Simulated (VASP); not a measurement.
Computed with PBEsol GGA, VASP's PBE PAW potentials (set 64) (plane waves; VASP).

A VASP calculation is set up with these files.

File POSCAR:
```
KCl
1
    0.0000000000     2.9510807436     2.9510807436
    2.9510807436    -0.0000000000     2.9510807436
    2.9510807436     2.9510807436     0.0000000000
K Cl
1 1
Direct
  0.0000000000   0.0000000000   0.0000000000
  0.5000000000   0.5000000000   0.5000000000
```

INCAR:
```
ALGO = Normal
EDIFF = 1E-6
EDIFFG = -0.02
ENCUT = 500
GGA = PS
IBRION = 2
ISIF = 3
ISMEAR = 0
LASPH = .True.
LCHARG = .False.
LREAL = .False.
LWAVE = .False.
NELM = 100
NSW = 40
PREC = Accurate
PSTRESS = 50
SIGMA = 0.05
SYSTEM = KCl
```

**KPOINTS**
```
kpoints
0
G
8 8 8
```

POTCAR, in this order: K_sv Cl (PBE.64 set). Program: vasp_std.

What VASP printed:

OSZICAR:
```
       N       E                     dE             d eps       ncg     rms          rms(c)
DAV:   1     0.104218430884E+03    0.10422E+03   -0.73515E+03   696   0.119E+03
DAV:   2    -0.110900023206E+01   -0.10533E+03   -0.97802E+02   872   0.281E+02
DAV:   3    -0.690527559625E+01   -0.57963E+01   -0.57712E+01   900   0.621E+01
DAV:   4    -0.711876966024E+01   -0.21349E+00   -0.21331E+00  1160   0.108E+01
DAV:   5    -0.712019815614E+01   -0.14285E-02   -0.14284E-02   904   0.968E-01    0.472E+00
DAV:   6    -0.690095786631E+01    0.21924E+00   -0.41380E-01   848   0.418E+00    0.375E+00
DAV:   7    -0.688913015822E+01    0.11828E-01   -0.11275E-01   892   0.228E+00    0.198E+00
DAV:   8    -0.689652629738E+01   -0.73961E-02   -0.16767E-02   944   0.120E+00    0.226E-01
DAV:   9    -0.689668997346E+01   -0.16368E-03   -0.53222E-04   932   0.163E-01    0.962E-02
DAV:  10    -0.689709853606E+01   -0.40856E-03   -0.45122E-04   816   0.161E-01    0.223E-02
DAV:  11    -0.689710143646E+01   -0.29004E-05   -0.10713E-05  1044   0.241E-02    0.739E-03
DAV:  12    -0.689710415453E+01   -0.27181E-05   -0.30997E-06   852   0.156E-02    0.366E-03
DAV:  13    -0.689710420610E+01   -0.51566E-07   -0.21173E-07   664   0.405E-03
   1 F= -.52929996E+01 E0= -.52929996E+01  d E =-.529300E+01
       N       E                     dE             d eps       ncg     rms          rms(c)
DAV:   1    -0.689316275567E+01    0.39414E-02   -0.22113E-02   876   0.154E+00    0.200E-01
DAV:   2    -0.689237816435E+01    0.78459E-03   -0.18962E-03   872   0.417E-01    0.782E-02
DAV:   3    -0.689219499140E+01    0.18317E-03   -0.58078E-04  1196   0.213E-01    0.624E-02
DAV:   4    -0.689220257898E+01   -0.75876E-05   -0.21118E-05  1228   0.286E-02    0.300E-02
DAV:   5    -0.689220902237E+01   -0.64434E-05   -0.17991E-05  1180   0.228E-02    0.472E-03
DAV:   6    -0.689220874963E+01    0.27274E-06   -0.48030E-07   580   0.788E-03
   2 F= -.52930691E+01 E0= -.52930691E+01  d E =-.695182E-04
```

File OUTCAR:
```
------------------------ aborting loop because EDIFF is reached ----------------------------------------
  FORCE on cell =-STRESS in cart. coord.  units (eV):
  Direction    XX          YY          ZZ          XY          YZ          ZX
  --------------------------------------------------------------------------------------
  Total        1.5986031      1.5986031      1.5986031      0.0000000     -0.0000000      0.0000000
  in kB       49.9832233     49.9832233     49.9832233      0.0000000     -0.0000000      0.0000000
  external PRESSURE =      -0.0167767 kB  Pullay stress =      50.0000000 kB
  volume of cell :       51.24
      direct lattice vectors                 reciprocal lattice vectors
    -0.000000000  2.948032899  2.948032899    -0.169604620  0.169604620  0.169604620
     2.948032899  0.000000000  2.948032899     0.169604620 -0.169604620  0.169604620
     2.948032899  2.948032899  0.000000000     0.169604620  0.169604620 -0.169604620
  FREE ENERGIE OF THE ION-ELECTRON SYSTEM (eV)
  ---------------------------------------------------
  free  energy   TOTEN  =        -6.8922087496 eV

  energy  without entropy=       -6.8922087496  energy(sigma->0) =       -6.89220875
  enthalpy is  TOTEN    =        -5.2930690868 eV   P V=        1.5991396628

 reached required accuracy - stopping structural energy minimisation
```
(Selected blocks of OUTCAR.)

### CONTCAR
```
KCl
   1.00000000000000
    -0.0000000000000000    2.9480328991614337    2.9480328991614337
     2.9480328991614337    0.0000000000000000    2.9480328991614337
     2.9480328991614337    2.9480328991614337    0.0000000000000000
  K               Cl
     1     1
Direct
     0.0000000000000000    0.0000000000000000    1.0000000000000000
     0.5000000000000000    0.5000000000000000    0.5000000000000000
```

The compound is KCl in the rock salt structure. This run relaxes it under an external pressure of 5 GPa, where the stable phase of KCl is the CsCl structure, so the rock salt cell here is metastable. Symmetry was kept, so distortions that lower it aren't found.
